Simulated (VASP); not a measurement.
All values below come from PBE GGA, VASP's PBE PAW potentials (set 64) (plane waves; VASP).

VASP ran on this input.

INCAR:
```
GGA = PE
EDIFF = 1E-6   # SCF stop (eV)
LREAL = F   # projection in real space or not
LASPH = T   # aspherical one-centre terms
NELM = 100
SIGMA = 0.05
ISMEAR = 0   # Gaussian
NELECT = 15.1
SYSTEM = HfN
LMAXMIX = 6   # l cut-off of mixed one-centre charges
ENCUT = 520
PREC = Accurate
ISIF = 2   # forces and stress, cell fixed
LCHARG = F
LWAVE = F
ALGO = Normal   # blocked Davidson
```

POSCAR:
```
HfN
1.0
  0.0000000000   2.3169080000   2.2209960000
  2.2507920000   0.0000000000   2.2209960000
  2.2507920000   2.3169080000   0.0000000000
Hf N
1 1
Cartesian
  0.0000000000   0.0000000000   0.0000000000
  2.3485799092   2.3169080000   2.2209960000
```

KPOINTS:
```
Automatic mesh
0
Gamma
13 13 13
0 0 0
```

POTCAR, in this order: Hf_pv N (PBE.64 set). Program: vasp_std.

Output of the run:

**OUTCAR**
```
 ion  position               nearest neighbor table
   1  0.000  0.000  0.000-   2 2.15   2 2.22   2 2.22   2 2.32   2 2.32   2 2.35
   2  0.478  0.522  0.522-   1 2.15   1 2.22   1 2.22   1 2.32   1 2.32   1 2.35
  LATTYP: Found a face centered orthorhombic cell.
 ALAT       =     4.4419920000
 B/A-ratio  =     1.0134156027
 C/A-ratio  =     1.0431842291
 Subroutine PRICEL returns:
 Original cell was already a primitive cell.
 Subroutine GETGRP returns: Found  4 space group operations
The static configuration has the point symmetry C_2v.
The dynamic configuration has the point symmetry C_2v.
 Subroutine INISYM returns: Found  4 space group operations
 Subroutine IBZKPT returns following result:
 Found    343 irreducible k-points:

 Following reciprocal coordinates:
            Coordinates               Weight
  0.000000  0.000000  0.000000      1.000000
  0.076923  0.000000 -0.000000      8.000000
  0.153846  0.000000 -0.000000      8.000000
  0.230769  0.000000 -0.000000      8.000000
  0.307692  0.000000 -0.000000      8.000000
  0.384615  0.000000 -0.000000      8.000000
  0.461538  0.000000 -0.000000      8.000000
  0.076923  0.076923  0.000000      2.000000
  0.153846  0.076923 -0.000000      8.000000
  0.230769  0.076923 -0.000000      8.000000
  0.307692  0.076923 -0.000000      8.000000
  0.384615  0.076923 -0.000000      8.000000
  0.461538  0.076923 -0.000000      8.000000
 -0.461538  0.076923  0.000000      8.000000
 -0.384615  0.076923  0.000000      8.000000
 -0.307692  0.076923  0.000000      8.000000
 -0.230769  0.076923 -0.000000      8.000000
 -0.153846  0.076923  0.000000      8.000000
 -0.076923  0.076923  0.000000      4.000000
  0.153846  0.153846  0.000000      2.000000
  0.230769  0.153846  0.000000      8.000000
  0.307692  0.153846 -0.000000      8.000000
...
```

**OSZICAR**
```
       N       E                     dE             d eps       ncg     rms          rms(c)
DAV:   1     0.399925883499E+02    0.39993E+02   -0.83243E+03  7546   0.129E+03
DAV:   2    -0.215696605059E+02   -0.61562E+02   -0.58212E+02  9966   0.256E+02
DAV:   3    -0.238079343059E+02   -0.22383E+01   -0.22119E+01  9681   0.424E+01
DAV:   4    -0.238275619975E+02   -0.19628E-01   -0.19513E-01  8953   0.396E+00
DAV:   5    -0.238279218387E+02   -0.35984E-03   -0.35940E-03  9930   0.368E-01    0.500E+01
DAV:   6    -0.209028857371E+02    0.29250E+01   -0.15551E+01  8807   0.285E+01    0.413E+01
DAV:   7    -0.208423766520E+02    0.60509E-01   -0.69386E-01  8812   0.770E+00    0.264E+01
DAV:   8    -0.208313598479E+02    0.11017E-01   -0.12896E-01  9070   0.336E+00    0.619E+00
DAV:   9    -0.208206696231E+02    0.10690E-01   -0.60093E-02  9091   0.173E+00    0.155E+00
DAV:  10    -0.208202406905E+02    0.42893E-03   -0.21420E-03  8835   0.440E-01    0.353E-01
DAV:  11    -0.208202448291E+02   -0.41386E-05   -0.24668E-04  9437   0.140E-01    0.689E-02
DAV:  12    -0.208202404723E+02    0.43568E-05   -0.19235E-05  8979   0.410E-02    0.274E-02
DAV:  13    -0.208202402093E+02    0.26304E-06   -0.71933E-07  5033   0.956E-03
   1 F= -.20820240E+02 E0= -.20819759E+02  d E =-.963195E-03
```

**OUTCAR**
```
------------------------ aborting loop because EDIFF is reached ----------------------------------------
  FORCE on cell =-STRESS in cart. coord.  units (eV):
  Direction    XX          YY          ZZ          XY          YZ          ZX
  --------------------------------------------------------------------------------------
  Total        2.1519016     -0.3501213      2.6361556      0.0000000      0.0000000      0.0000000
  in kB      148.8370535    -24.2162694    182.3306568      0.0000000      0.0000000      0.0000000
  external PRESSURE =     102.3171470 kB  Pullay stress =       0.0000000 kB
  volume of cell :       23.16
      direct lattice vectors                 reciprocal lattice vectors
     0.000000000  2.316908000  2.220996000    -0.222144028  0.215804857  0.225124224
     2.250792000  0.000000000  2.220996000     0.222144028 -0.215804857  0.225124224
     2.250792000  2.316908000  0.000000000     0.222144028  0.215804857 -0.225124224
 POSITION                                       TOTAL-FORCE (eV/Angst)
 -----------------------------------------------------------------------------------
      0.00000      0.00000      0.00000         1.202711      0.000000      0.000000
      2.34858      2.31691      2.22100        -1.202711      0.000000      0.000000
 -----------------------------------------------------------------------------------
    total drift:                               -0.000046      0.000000      0.000000
  FREE ENERGIE OF THE ION-ELECTRON SYSTEM (eV)
  ---------------------------------------------------
  free  energy   TOTEN  =       -20.8202402093 eV

  energy  without entropy=      -20.8192770140  energy(sigma->0) =      -20.81975861
```
(Selected blocks of OUTCAR.)

**OUTCAR**
```
 val. band max:        8.4734093075   @ k =  -0.2308   0.0769   0.0769

 cond. band min:       8.4871316962   @ k =   0.1538  -0.2308   0.0769


 Fermi energy:         8.4864620472

 k-point     1 :       0.0000    0.0000    0.0000
  band No.  band energies     occupation
      1     -22.8186      2.00000
      2     -22.7938      2.00000
      3     -22.7717      2.00000
      4      -9.1818      2.00000
      5       5.0636      2.00000
      6       5.1735      2.00000
      7       5.1887      2.00000
      8       7.9316      2.00000
      9       8.0488      2.00000
     10       8.3278      1.99999
     11       9.3880      0.00000

 k-point     2 :       0.0769    0.0000   -0.0000
  band No.  band energies     occupation
      1     -22.8601      2.00000
      2     -22.8119      2.00000
      3     -22.7824      2.00000
      4      -9.0460      2.00000
      5       4.4818      2.00000
      6       4.8052      2.00000
      7       5.0079      2.00000
      8       8.0040      2.00000
      9       8.2387      2.00000
     10       8.4325      1.87288
     11       9.8697      0.00000

 k-point     3 :       0.1538    0.0000   -0.0000
  band No.  band energies     occupation
      1     -23.0181      2.00000
      2     -22.8329      2.00000
      3     -22.7938      2.00000
      4      -8.6647      2.00000
      5       3.3550      2.00000
      6       4.1258      2.00000
      7       4.3115      2.00000
      8       8.2855      2.00000
      9       8.6768      0.00000
     10       8.8067      0.00000
     11      10.9596      0.00000

 k-point     4 :       0.2308    0.0000   -0.0000
  band No.  band energies     occupation
      1     -23.2373      2.00000
      2     -22.8585      2.00000
      3     -22.8076      2.00000
      4      -8.1076      2.00000
      5       2.1152      2.00000
      6       3.4054      2.00000
      7       3.5416      2.00000
      8       8.6848      0.00000
      9       9.4099      0.00000
...
```

The cell is charged, with a uniform compensating background. Unless said otherwise, spin-orbit coupling is left out, though it shifts the bands of the heavy elements here.

The compound is HfN in the rock salt structure. The cell was not relaxed at this level: it is strained from cubic to orthorhombic, and atoms are displaced from their ideal sites. The run is one of a series of settings (ISMEAR = 0, NELECT = 15.1, SIGMA = 0.05 against the base run), some of them coarse on purpose. The electron count (15.1) is fractional and the run is not spin-polarised, so a band must stay partly filled, which forces a metal.
